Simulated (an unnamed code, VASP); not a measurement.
# Si2Ni (NiSi2 strained to the junction's net): VASP beside the unnamed code, part 2 of 2

Wanted: the spread between two codes on one cell, functional and k mesh. The cell is generated by rule, not measured, and may not be a known phase. Of the first pair: The structure shown is the start of the unnamed-code relaxation below; VASP solves that cell, so the two are compared at the walk's first step.

VASP 6.6.1 and the unnamed code.

So far: Starting point; the unnamed code: relaxation, PBE; VASP: single point, PBE, start cell, pair 1.

## (3) VASP: single point, PBE, start cell, pair 1 (continued)

Level of this step: PBE, no spin polarisation; plane waves and PAW (Si, Ni); invented cell (VASP).

Numbers of over 12 decimals in the logs are rounded to 6 here.

From OUTCAR (step 3):

```text
ion  position               nearest neighbor table
   1  0.000  0.000  0.000-   9 2.34   7 2.37   7 2.37   7 2.37   2 2.72   2 2.72   2 2.72   6 2.72
                             6 2.72   6 2.72
   2  0.333  0.667  0.167-   8 2.34   7 2.37   7 2.37   7 2.37   1 2.72   1 2.72   1 2.72   3 2.72
                             3 2.72   3 2.72
   3  0.667  0.333  0.333-   7 2.34   8 2.37   8 2.37   8 2.37   4 2.72   4 2.72   4 2.72   2 2.72
                             2 2.72   2 2.72
   4  0.000  0.000  0.500-   9 2.34   8 2.37   8 2.37   8 2.37   3 2.72   3 2.72   3 2.72   5 2.72
                             5 2.72   5 2.72
   5  0.333  0.667  0.667-   8 2.34   9 2.37   9 2.37   9 2.37   6 2.72   6 2.72   6 2.72   4 2.72
                             4 2.72   4 2.72
   6  0.667  0.333  0.833-   7 2.34   9 2.37   9 2.37   9 2.37   5 2.72   5 2.72   5 2.72   1 2.72
                             1 2.72   1 2.72
   7  0.667  0.333  0.083-   3 2.34   6 2.34   2 2.37   1 2.37   2 2.37   1 2.37   1 2.37   2 2.37

  LATTYP: Found a hexagonal cell.
 ALAT       =     3.8680000000
 C/A-ratio  =     2.4189046019

 Subroutine GETGRP returns: Found 12 space group operations
 (whereof  6 operations were pure point group operations)

The static configuration has the point symmetry C_3v.
 The point group associated with its full space group is D_3d.

 Found     50 irreducible k-points:

   k-points           NKPTS =     50   k-points in BZ     NKDIM =     50   number of bands    NBANDS=     36

   dimension x,y,z NGX =    30 NGY =   30 NGZ =   70
   dimension x,y,z NGXF=    60 NGYF=   60 NGZF=  140

   ENCUT  =  520.0 eV  38.22 Ry    6.18 a.u.   7.19  7.19 17.40*2*pi/ulx,y,z

   NELECT =      54.0000    total number of electrons

 k-points in reciprocal lattice and weights: Automatic mesh
   0.00000000  0.00000000  0.00000000       0.002
   0.08333333  0.00000000  0.00000000       0.014
   0.16666667  0.00000000  0.00000000       0.014
   0.25000000  0.00000000  0.00000000       0.014
   0.33333333  0.00000000  0.00000000       0.014
   0.41666667  0.00000000  0.00000000       0.014
   0.50000000  0.00000000  0.00000000       0.007
   0.08333333  0.08333333  0.00000000       0.014
   0.16666667  0.08333333  0.00000000       0.028
[...]
-0.25000000 -0.41666667  0.33333333       0.028
   0.33333333  0.33333333  0.33333333       0.009

 average (electrostatic) potential at core
       1 -80.2090       2 -80.2090       3 -80.2090       4 -80.2090       5 -80.2090
       6 -80.2090       7 -82.5749       8 -82.5749       9 -82.5749

 E-fermi :  10.0600

 k-point     1 :       0.0000    0.0000    0.0000
  band No.  band energies     occupation
    ...
     21       9.3545      1.99827
     22       9.3545      1.99827
     23       9.3545      1.99827
     24       9.3545      1.99827
     25       9.6319      1.97271
     26      11.4002      0.00000
     27      11.4002      0.00000
     28      11.7385      0.00000
     29      11.7385      0.00000
     30      11.8703      0.00000
    ...

 k-point     2 :       0.0833    0.0000    0.0000
  band No.  band energies     occupation
    ...
     21       8.5292      2.00000
     22       8.7978      1.99999
     23       9.1972      1.99964
     24       9.5556      1.98719
     25       9.5960      1.98086
     26      10.8751      0.00058
     27      10.9925      0.00018
     28      11.0507      0.00010
     29      11.5572      0.00000
     30      11.7684      0.00000
    ...

 k-point     3 :       0.1667    0.0000    0.0000
  band No.  band energies     occupation
    ...
     21       7.7730      2.00000
     22       8.1869      2.00000
     23       8.5139      2.00000
     24       8.9318      1.99997
     25       9.3909      1.99752
     26      10.2111      0.36155
     27      10.3467      0.10756
     28      10.4600      0.03596
     29      11.3635      0.00000
     30      11.6045      0.00000
    ...

  Total       -1.1820720     -1.1820718      1.9397784     -0.0000000      0.0000000     -0.0000000
  in kB      -15.6223287    -15.6223263     25.6362182     -0.0000000      0.0000000     -0.0000000
  external PRESSURE =      -1.8694789 kB  Pullay stress =       0.0000000 kB

  energy-cutoff  :      520.00
  volume of cell :      121.23
      direct lattice vectors                 reciprocal lattice vectors
     3.868000000  0.000000000  0.000000000     0.258531541  0.149263266  0.000000000
    -1.934000000  3.349786000  0.000000000     0.000000000  0.298526533  0.000000000
     0.000000000  0.000000000  9.356323000     0.000000000  0.000000000  0.106879594

 POSITION                                       TOTAL-FORCE (eV/Angst)
 -----------------------------------------------------------------------------------
      0.00000      0.00000      0.00000        -0.000000     -0.000000      0.067439
     -0.00000      2.23319      1.55939        -0.000000     -0.000000     -0.067439
      1.93400      1.11660      3.11877         0.000000      0.000000      0.067439
      0.00000      0.00000      4.67816         0.000000     -0.000000     -0.067439
     -0.00000      2.23319      6.23755        -0.000000      0.000000      0.067439
      1.93400      1.11660      7.79694         0.000000     -0.000000     -0.067439
      1.93400      1.11660      0.77969        -0.000000      0.000000     -0.000000
     -0.00000      2.23319      3.89847        -0.000000      0.000000     -0.000000
      0.00000      0.00000      7.01724        -0.000000      0.000000     -0.000000
 -----------------------------------------------------------------------------------
    total drift:                               -0.000000      0.000000     -0.000000

  FREE ENERGIE OF THE ION-ELECTRON SYSTEM (eV)
  ---------------------------------------------------
  free  energy   TOTEN  =       -52.1243670780 eV

  energy  without entropy=      -52.0297529408  energy(sigma->0) =      -52.07706001

 total charge
# of ion       s       p       d       tot
------------------------------------------
    1        0.744   0.830   0.000   1.574
    2        0.744   0.830   0.000   1.574
    3        0.744   0.830   0.000   1.574
    4        0.744   0.830   0.000   1.574
    5        0.744   0.830   0.000   1.574
    6        0.744   0.830   0.000   1.574
    7        0.547   0.768   8.434   9.750
    8        0.547   0.768   8.434   9.750
    9        0.547   0.768   8.434   9.750
--------------------------------------------------
tot          6.103   7.286  25.303  38.692

[... 3 further parts left out ...]
```

This run has no spin polarisation, so a moment on Ni, if there is one, isn't seen.

## (4) Side by side

Known differences besides the potentials themselves: the data sets hold 78 valence electrons in the unnamed code (on its default PAW (the set named soft_2) files) and 54 in VASP; the cutoff is 420 eV in the unnamed code and 520 eV in VASP. Total energies have different zeros and are not compared.

Forces (eV/Å; atoms numbered as in POSCAR):

```tsv
atom	unnamed code x, y, z	VASP x, y, z
Si1	0.000, 0.000, 0.067	0.000, 0.000, 0.067
Si2	0.000, 0.000, -0.067	0.000, 0.000, -0.067
Si3	0.000, 0.000, 0.067	0.000, 0.000, 0.067
Si4	0.000, 0.000, -0.067	0.000, 0.000, -0.067
Si5	0.000, 0.000, 0.067	0.000, 0.000, 0.067
Si6	0.000, 0.000, -0.067	0.000, 0.000, -0.067
Ni7	0.000, 0.000, 0.000	0.000, 0.000, 0.000
Ni8	0.000, 0.000, 0.000	0.000, 0.000, 0.000
Ni9	0.000, 0.000, 0.000	0.000, 0.000, 0.000
```

The forces differ by 0.2 meV/Å r.m.s., which is 0.6 % of the r.m.s. force of 0.032 eV/Å (both taken over all components).

## (5) the unnamed code: relaxation, PBE

This run makes the geometry at which the two programs are then compared. The cell compared in this pair holds 122.31 Å³, against 121.23 Å³ for the pair before.

The structure compared here is the end of the unnamed-code relaxation.

This is the run of step 2 again, met here at its other cell.

## (6) VASP: single point, PBE, cell relaxed in part, pair 2

The same cell, functional, mesh and smearing now go to VASP, with its own data sets.

Contents of INCAR:

```
SYSTEM = Si2Ni
PREC = Accurate
ENCUT = 600
EDIFF = 1E-06
NELM = 120
ISMEAR = -1
SIGMA = 0.1
LREAL = .FALSE.
ALGO = Normal
GGA = PE
NBANDS = 36
LASPH = .TRUE.
LORBIT = 11
LWAVE = .FALSE.
LCHARG = .FALSE.
ISIF = 2
GGA_COMPAT = .FALSE.
KPAR = 2
```

Contents of POSCAR:

```
Si2Ni
1.0
    3.8680000000      0.0000000000      0.0000000000
   -1.9340000000      3.3497862618      0.0000000000
    0.0000000000      0.0000000000      9.4398918607
Si Ni
6 3
Direct
    1.0000000000      0.0000000000      0.9998814257
    0.3333333333      0.6666666667      0.1667852410
    0.6666666667      0.3333333333      0.3332147590
    1.0000000000      0.0000000000      0.5001185743
    0.3333333333      0.6666666667      0.6665480923
    0.6666666667      0.3333333333      0.8334519077
    0.6666666667      0.3333333333      0.0833333333
    0.3333333333      0.6666666667      0.4166666667
    1.0000000000      0.0000000000      0.7500000000
```

Contents of KPOINTS:

```
Automatic mesh
0
Gamma
12 12 3
0 0 0
```

Potentials, in the order of the species: Si and Ni (PBE family, release 64).

On the command line:

```bash
mpirun -np 2 vasp_std
```

Output:

```text
[... set-up lines as in an earlier step ...]
 entering main loop
       N       E                     dE             d eps       ncg     rms          rms(c)
DAV:   1     0.351699232814E+03    0.35170E+03   -0.24945E+04  3600   0.175E+03
DAV:   2    -0.251705576065E+02   -0.37687E+03   -0.36269E+03  3600   0.365E+02
DAV:   3    -0.567782282618E+02   -0.31608E+02   -0.30339E+02  4252   0.117E+02
DAV:   4    -0.580889651858E+02   -0.13107E+01   -0.12970E+01  4452   0.218E+01
[...]
DAV:  13    -0.521322783846E+02    0.66666E-04   -0.57425E-04  4600   0.384E-01    0.282E-02
DAV:  14    -0.521322827479E+02   -0.43633E-05   -0.64630E-05  4844   0.821E-02    0.270E-02
DAV:  15    -0.521322833632E+02   -0.61534E-06   -0.44232E-06  4000   0.126E-02
   1 F= -.52132283E+02 E0= -.52085819E+02  d E =-.929295E-01
```

Parts of OUTCAR (step 6):

```text
  Total       -1.6882432     -1.6882432     -0.0005342     -0.0000000      0.0000000      0.0000000
  in kB      -22.1143926    -22.1143926     -0.0069971     -0.0000000      0.0000000      0.0000000
  external PRESSURE =     -14.7452608 kB  Pullay stress =       0.0000000 kB

 POSITION                                       TOTAL-FORCE (eV/Angst)
 -----------------------------------------------------------------------------------
      0.00000      0.00000      9.43877         0.000000     -0.000000      0.002329
     -0.00000      2.23319      1.57443         0.000000      0.000000     -0.002329
      1.93400      1.11660      3.14551         0.000000     -0.000000      0.002329
      0.00000      0.00000      4.72107         0.000000      0.000000     -0.002329
     -0.00000      2.23319      6.29214         0.000000     -0.000000      0.002329
      1.93400      1.11660      7.86770         0.000000     -0.000000     -0.002329
      1.93400      1.11660      0.78666        -0.000000      0.000000      0.000000
     -0.00000      2.23319      3.93329        -0.000000     -0.000000      0.000000
      0.00000      0.00000      7.07992        -0.000000     -0.000000      0.000000
 -----------------------------------------------------------------------------------
    total drift:                                0.000000     -0.000000     -0.000000

  FREE ENERGIE OF THE ION-ELECTRON SYSTEM (eV)
  ---------------------------------------------------
  free  energy   TOTEN  =       -52.1322833632 eV

  energy  without entropy=      -52.0393538542  energy(sigma->0) =      -52.08581861

[... 1 part as in an earlier step ...]

[... 2 further parts left out ...]
[key lines of the parts left out:]
E-fermi :   9.9269
```

The run ends at a pressure of -1.47 GPa, with forces up to 0.0023 eV/Å.

## (7) Comparison

What differs besides the data sets and the points named for the pairs above, as far as they apply: the data sets hold 78 valence electrons in the unnamed code (on its default PAW (the set named soft_2) files) and 54 in VASP; the cutoff is 420 eV in the unnamed code and 600 eV in VASP; the unnamed code's pressure holds a Pulay correction, VASP's none. Total energies have different zeros and are not compared.

Compared:

```tsv
quantity	unnamed code	VASP	difference
pressure (GPa)	-1.46	-1.47	+0.01
```

## (8) Results

| Item | Value |
| --- | --- |
| r.m.s. force difference (single point, PBE, start cell, pair 1) | 0.18 meV/Å |
| difference in pressure (single point, PBE, cell relaxed in part, pair 2) | 0.013 GPa |

**Reading.** The r.m.s. force difference is 0.18 meV/Å (single point, PBE, start cell, pair 1), within the 12 meV/Å picked in this series as the mark of a large difference. The data sets hold unlike numbers of valence electrons (78 in the unnamed code and 54 in VASP), so part of the differences may come from the potentials. Such differences can come from data sets, numerical settings and the points named under the comparisons, not from the functional's error against experiment.

[Lines on the potential files, build, host, timing and source positions are cut from VASP's logs without a mark.]

[Logs are printed without paths, hosts, clocks, repeated set-up lines and the standing remarks that a program may print on its own settings, such as how far it seeks lower states.]

[Hosts, paths, dates, database ids (printed as entryN), source tags and the programs' standing remarks are cut or masked in the printed files.]

[VASP runs that did not converge can be left out without a line of their own.]
